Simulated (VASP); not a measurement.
Here is the system:

```
TlSe
1.0
   -3.61257     3.61257     3.60424
    3.61257    -3.61257     3.60424
    3.61257     3.61257    -3.60424
Tl Se
4 4
Direct
  0.74356   0.24356   0.98711
  0.24356   0.25644   0.50000
  0.75644   0.74356   0.50000
  0.25644   0.75644   0.01289
  0.75000   0.75000   0.00000
  0.25000   0.25000   0.00000
  0.75000   0.25000   0.50000
  0.25000   0.75000   0.50000
```

Level of theory: LDA (Ceperley-Alder, Perdew-Zunger), VASP's LDA PAW potentials (set 64) (plane waves; VASP). Settings: 400 eV cut-off, 7×7×7 Γ-centred mesh, tetrahedra with Blöchl corrections, potentials Tl_d Se.

The cores are frozen, which limits the accuracy of field gradients.

Task: Give the principal components of the electric field gradient (V/Å², ordered |Vzz| ≥ |Vxx| ≥ |Vyy|) and the asymmetry η at each nucleus.

Result: 
```json
[
 {"atom": "Tl1", "Vxx": "-2.0", "Vyy": "-1.3", "Vzz": "3.4", "η": "0.21"},
 {"atom": "Tl2", "Vxx": "-2.0", "Vyy": "-1.3", "Vzz": "3.4", "η": "0.21"},
 {"atom": "Tl3", "Vxx": "-2.0", "Vyy": "-1.3", "Vzz": "3.4", "η": "0.21"},
 {"atom": "Tl4", "Vxx": "-2.0", "Vyy": "-1.3", "Vzz": "3.4", "η": "0.21"},
 {"atom": "Se5", "Vxx": "-3.3", "Vyy": "-3.3", "Vzz": "6.7", "η": "0.00"},
 {"atom": "Se6", "Vxx": "-3.3", "Vyy": "-3.3", "Vzz": "6.7", "η": "0.00"},
 {"atom": "Se7", "Vxx": "-2.3", "Vyy": "-2.3", "Vzz": "4.6", "η": "0.00"},
 {"atom": "Se8", "Vxx": "-2.3", "Vyy": "-2.3", "Vzz": "4.6", "η": "0.00"}
]
```

The cell is hypothetical: it started from the TlSe structure type (I4/mcm) with the Tl and Se sites swapped, so these field gradients aren't those of real TlSe. It was relaxed first, which changed the volume by -17 % and brought it close to the cubic CsCl type. There all field gradients would vanish by symmetry, so the values come from the small distortion that remains and are sensitive to it.
